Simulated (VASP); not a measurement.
These are PBEsol GGA, VASP's PBE PAW potentials (set 64) (plane waves; VASP) values and carry that method's errors.

Input for VASP

File KPOINTS:
```
Automatic mesh
0
Gamma
5 5 4
0 0 0
```

File KPOINTS_OPT:
```
k-points along high-symmetry lines
15
Line-mode
Reciprocal
  0.000000   0.000000   0.000000 ! GAMMA
  0.500000   0.500000   0.000000 ! S

  0.000000   0.000000   0.000000 ! GAMMA
  0.000000   0.000000   0.500000 ! Z

  0.000000   0.000000   0.000000 ! GAMMA
  0.500000   0.000000   0.000000 ! X

  0.000000   0.000000   0.000000 ! GAMMA
  0.000000   0.500000   0.000000 ! Y

  0.000000   0.000000   0.000000 ! GAMMA
  0.500000   0.000000   0.500000 ! U

  0.000000   0.000000   0.000000 ! GAMMA
  0.000000   0.500000   0.500000 ! T

  0.500000   0.500000   0.000000 ! S
  0.500000   0.500000   0.500000 ! R

  0.000000   0.000000   0.500000 ! Z
  0.500000   0.500000   0.500000 ! R
```

**INCAR**
```
! general
SYSTEM   =  InP
PREC     =  Accurate
ENCUT    =  400
LREAL    =  .FALSE.   ! projection in real space or not
LASPH    =  .TRUE.   ! aspherical one-centre terms

! electronic loop
EDIFF    =  1E-6   ! SCF stop (eV)
NELM     =  100
ALGO     =  Normal   ! blocked Davidson
LMAXMIX  =  4

! smearing
ISMEAR   =  0   ! Gaussian
SIGMA    =  0.05   ! width (eV)

! functional
GGA      =  PS   ! PBEsol

! ions
ISIF     =  2   ! forces and stress, cell fixed

! output
LWAVE    =  .TRUE.
LCHARG   =  .FALSE.
LORBIT   =  11   ! lm-projected
```

### POSCAR
```
InP
1
    4.2104257010     0.0000000000     0.0000000000
    0.0000000000     4.2104257010     0.0000000000
    0.0000000000     0.0000000000     5.7817811564
In P
2 2
Direct
  0.0000000000   0.0000000000   0.0000000000
  0.5000000000   0.5000000000   0.5000000000
  0.5000000000   0.0000000000   0.2500000000
  0.0000000000   0.5000000000   0.7500000000
```

POTCAR, in this order: In_d P (PBE.64 set). Program: vasp_std.

Output

### OSZICAR
```
       N       E                     dE             d eps       ncg     rms          rms(c)
DAV:   1     0.266187229545E+03    0.26619E+03   -0.14407E+04   792   0.155E+03
DAV:   2     0.636478390535E+01   -0.25982E+03   -0.25534E+03   828   0.375E+02
DAV:   3    -0.181222374519E+02   -0.24487E+02   -0.24374E+02   986   0.138E+02
DAV:   4    -0.190311950181E+02   -0.90896E+00   -0.90763E+00   952   0.284E+01
DAV:   5    -0.190828311424E+02   -0.51636E-01   -0.51630E-01  1224   0.563E+00    0.757E+00
DAV:   6    -0.183429735438E+02    0.73986E+00   -0.16731E+00  1080   0.192E+01    0.432E+00
DAV:   7    -0.182882841173E+02    0.54689E-01   -0.57875E-01  1212   0.523E+00    0.152E+00
DAV:   8    -0.182813408163E+02    0.69433E-02   -0.72611E-02  1182   0.333E+00    0.524E-01
DAV:   9    -0.182807453513E+02    0.59546E-03   -0.12444E-02  1086   0.178E+00    0.202E-01
DAV:  10    -0.182807075930E+02    0.37758E-04   -0.10732E-03  1204   0.417E-01    0.126E-01
DAV:  11    -0.182807570302E+02   -0.49437E-04   -0.38720E-04  1196   0.172E-01    0.898E-02
DAV:  12    -0.182807573568E+02   -0.32655E-06   -0.25491E-05   924   0.387E-02    0.318E-02
DAV:  13    -0.182807582833E+02   -0.92653E-06   -0.32889E-06   786   0.953E-03
   1 F= -.18280758E+02 E0= -.18280758E+02  d E =-.745298E-11
       N       E                     dE             ncg
       N       E                     dE             ncg
       N       E                     dE             ncg
       N       E                     dE             ncg
       N       E                     dE             ncg
       N       E                     dE             ncg
       N       E                     dE             ncg
```

OUTCAR:
```
------------------------ aborting loop because EDIFF is reached ----------------------------------------
  FORCE on cell =-STRESS in cart. coord.  units (eV):
  Direction    XX          YY          ZZ          XY          YZ          ZX
  --------------------------------------------------------------------------------------
  Total       -0.6069987     -0.6069987      0.0014670      0.0000000      0.0000000     -0.0000000
  in kB       -9.4882189     -9.4882189      0.0229312      0.0000000      0.0000000     -0.0000000
  external PRESSURE =      -6.3178355 kB  Pullay stress =       0.0000000 kB
  volume of cell :      102.50
      direct lattice vectors                 reciprocal lattice vectors
     4.210425701  0.000000000  0.000000000     0.237505675  0.000000000  0.000000000
     0.000000000  4.210425701  0.000000000     0.000000000  0.237505675  0.000000000
     0.000000000  0.000000000  5.781781156     0.000000000  0.000000000  0.172957082
  FREE ENERGIE OF THE ION-ELECTRON SYSTEM (eV)
  ---------------------------------------------------
  free  energy   TOTEN  =       -18.2807582833 eV

  energy  without entropy=      -18.2807582833  energy(sigma->0) =      -18.28075828

 total charge

# of ion       s       p       d       tot
------------------------------------------
    1        0.827   0.756   9.898  11.482
    2        0.827   0.756   9.898  11.482
    3        1.028   1.469   0.000   2.497
    4        1.028   1.469   0.000   2.497
--------------------------------------------------
tot          3.712   4.450  19.796  27.957
```
(Selected blocks of OUTCAR.)

File OUTCAR:
```
 val. band max:        4.9866589700   @ k =   0.0000   0.0000   0.0000

 cond. band min:       5.4132145636   @ k =   0.0000   0.0000   0.0000


 Fermi energy:         5.2018838505

 k-point     1 :       0.0000    0.0000    0.0000
  band No.  band energies     occupation
      1      -9.3949      2.00000
      2      -9.2220      2.00000
      3      -9.2220      2.00000
      4      -9.2092      2.00000
      5      -9.1294      2.00000
      6      -9.1192      2.00000
      7      -9.1192      2.00000
      8      -9.0755      2.00000
      9      -9.0703      2.00000
     10      -9.0328      2.00000
     11      -6.5224      2.00000
     12      -4.1207      2.00000
     13      -0.7193      2.00000
     14       2.5011      2.00000
     15       2.5011      2.00000
     16       4.8579      2.00000
     17       4.8579      2.00000
     18       4.9867      2.00000
     19       5.4132      0.00000
     20       6.4597      0.00000
     21       6.8913      0.00000
     22       8.8900      0.00000

 k-point     2 :       0.2000    0.0000    0.0000
  band No.  band energies     occupation
      1      -9.3762      2.00000
      2      -9.2512      2.00000
      3      -9.2118      2.00000
      4      -9.1952      2.00000
      5      -9.1408      2.00000
      6      -9.1287      2.00000
      7      -9.1118      2.00000
      8      -9.0728      2.00000
      9      -9.0724      2.00000
     10      -9.0424      2.00000
     11      -6.2316      2.00000
     12      -4.1269      2.00000
     13      -0.6579      2.00000
     14       1.7789      2.00000
     15       2.7455      2.00000
     16       2.8621      2.00000
     17       4.2517      2.00000
     18       4.6972      2.00000
     19       6.8165      0.00000
     20       6.8836      0.00000
     21       8.3863      0.00000
     22       8.9405      0.00000

 k-point     3 :       0.4000    0.0000    0.0000
  band No.  band energies     occupation
      1      -9.3424      2.00000
...
```

Unless said otherwise, spin-orbit coupling is left out, though it shifts the bands of the heavy elements here.

The compound is InP in the zinc blende structure. This cell is a film held at an in-plane strain of +1 % and +1 %. Its four atoms make twice the primitive cell, so the levels listed at Γ include some folded in from the edge of the primitive zone. The 5 × 5 × 4 k-mesh is coarse, so the stress and the cell's c/a ratio are rough.
